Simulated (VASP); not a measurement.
A convergence study with VASP on MgO (rock salt): a few settings are varied, all else stays as given below, so the limit is that of these other settings. The cell's lengths are 1 % over those of the tabulated start and one atom is moved, so it is off equilibrium.

```xyz
2
Lattice="0.0000 2.1261 2.1261 2.1261 0.0000 2.1261 2.1261 2.1261 0.0000" Properties=species:S:1:pos:R:3 pbc="T T T"
Mg     0.0000     0.0000     0.0000
O      2.1867     2.1261     2.1261
```

Calculation: PBE GGA, VASP's PBE PAW potentials (set 64) (plane waves; VASP). The last row used: 700 eV cut-off, 9×9×9 Γ-centred mesh, Gaussian smearing of 0.050 eV, potentials Mg O.

```
setting                      E (eV/atom)  pressure (GPa)  electronic steps
---------------------------  -----------  --------------  ----------------
ALGO = Normal, EDIFF = 1E-2      -5.9547            1.09                 8
ALGO = Normal, EDIFF = 1E-3      -5.9547           -0.42                 9
ALGO = Normal, EDIFF = 1E-4      -5.9547           -0.51                11
ALGO = Normal, EDIFF = 1E-5      -5.9547           -0.52                11
ALGO = Normal, EDIFF = 1E-6      -5.9547           -0.52                11
ALGO = Normal, EDIFF = 1E-8      -5.9547           -0.50                15
ALGO = Normal, EDIFF = 1E-9      -5.9547           -0.50                17
ALGO = Fast, EDIFF = 1E-2        -5.9585           -6.51                 7
ALGO = Fast, EDIFF = 1E-3        -5.9547            0.34                10
ALGO = Fast, EDIFF = 1E-4        -5.9547           -1.26                11
ALGO = Fast, EDIFF = 1E-5        -5.9547           -0.52                13
ALGO = Fast, EDIFF = 1E-6        -5.9547           -0.51                14
ALGO = Fast, EDIFF = 1E-7        -5.9547           -0.51                15
ALGO = Fast, EDIFF = 1E-8        -5.9547           -0.50                17
ALGO = Fast, EDIFF = 1E-9        -5.9547           -0.50                18
ALGO = All, EDIFF = 1E-2         -5.9547           -0.46                10
ALGO = All, EDIFF = 1E-3         -5.9547           -0.49                11
ALGO = All, EDIFF = 1E-4         -5.9547           -0.50                12
ALGO = All, EDIFF = 1E-5         -5.9547           -0.51                13
ALGO = All, EDIFF = 1E-6         -5.9547           -0.51                13
ALGO = All, EDIFF = 1E-7         -5.9547           -0.50                14
ALGO = All, EDIFF = 1E-8         -5.9547           -0.50                16
ALGO = All, EDIFF = 1E-9         -5.9547           -0.50                18
```

Left out are rungs that failed or repeat a setting and relaxations that didn't move; long series are thinned to 24 rows.

The compound is MgO in the rock salt structure. The cell was not relaxed at this level, it is distorted from the ideal structure.
